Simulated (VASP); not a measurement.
# A VASP 6.6.1 single-point calculation on LaBi

INCAR

```
PREC = Accurate
GGA = CA
LASPH = .TRUE.
ISMEAR = -1
EDIFF = 1E-6
NELM = 78
NBANDS = 53
LCHARG = .FALSE.
ISIF = 2
NSW = 0
LREAL = .FALSE.
LWAVE = .FALSE.
IBRION = -1
ENCUT = 520
SIGMA = 0.1
```

KPOINTS

```
KPOINTS created by Atomic Simulation Environment
0
Gamma
6 6 6
0 0 0
```

POSCAR

```
La Bi
 1.0000000000000000
    -0.0000000000000000    3.3299842441066998    3.3299842441066998
     3.3299842441066998   -0.0000000000000000    3.3299842441066998
     3.3299842441066998    3.3299842441066998   -0.0000000000000000
 La  Bi
   1   1
Cartesian
  0.0000000000000000  0.0000000000000000  0.0000000000000000
  3.3299842441066994  3.3299842441066994  3.3299842441066994
```

The recommended LDA PAW datasets give the neutral cell 26 valence electrons.

Command

```
mpirun -np 1 vasp_std
```

Predict the outcome of this run.

It converged. Results: gap between bands v and c on the k mesh -0.37 eV (bands overlap: a metal); least direct gap on the k mesh 0.13 eV; pressure -3.5 GPa. Band v is the last that the valence electrons fill when counted band by band, and c is the next.

OSZICAR

```
N       E                     dE             d eps       ncg     rms          rms(c)
DAV:   1     0.263972783402E+03    0.26397E+03   -0.91127E+03  2421   0.682E+02
DAV:   2     0.301758194616E+02   -0.23380E+03   -0.20100E+03  1712   0.192E+02
DAV:   3    -0.100700515172E+02   -0.40246E+02   -0.38904E+02  1899   0.729E+01
DAV:   4    -0.122216189438E+02   -0.21516E+01   -0.21269E+01  2254   0.167E+01
DAV:   5    -0.123459495954E+02   -0.12433E+00   -0.12403E+00  2664   0.343E+00    0.272E+00
DAV:   6    -0.122649196355E+02    0.81030E-01   -0.52155E-02  2478   0.855E-01    0.157E+00
DAV:   7    -0.122384753042E+02    0.26444E-01   -0.32446E-02  2632   0.794E-01    0.410E-01
DAV:   8    -0.122383225811E+02    0.15272E-03   -0.19252E-03  2304   0.159E-01    0.111E-01
DAV:   9    -0.122382674916E+02    0.55089E-04   -0.26009E-04  2768   0.740E-02    0.205E-02
DAV:  10    -0.122382741354E+02   -0.66438E-05   -0.23363E-05  2552   0.197E-02    0.672E-03
DAV:  11    -0.122382748087E+02   -0.67329E-06   -0.15674E-06  2376   0.475E-03
   1 F= -.12238275E+02 E0= -.12231289E+02  d E =-.139710E-01
```

Standard output (part)

```
POSCAR found type information on POSCAR LaBi
 POSCAR found :  2 types and       2 ions
 LDA part: xc-table for (Slater(with rela. corr.)+CA(PZ))
 , standard interpolation
 POSCAR, INCAR and KPOINTS ok, starting setup
 WAVECAR not read
 entering main loop
```

On sound settings LDA gives a gap of -0.38 eV on its mesh and a pressure of -3.4 GPa for the intended cell.

Timing: the VASP run behind this (2 atoms in its input) needed 20 s of wall time on one MPI rank of Intel Xeon 6975P-C. The host was shared, so the time is rough.
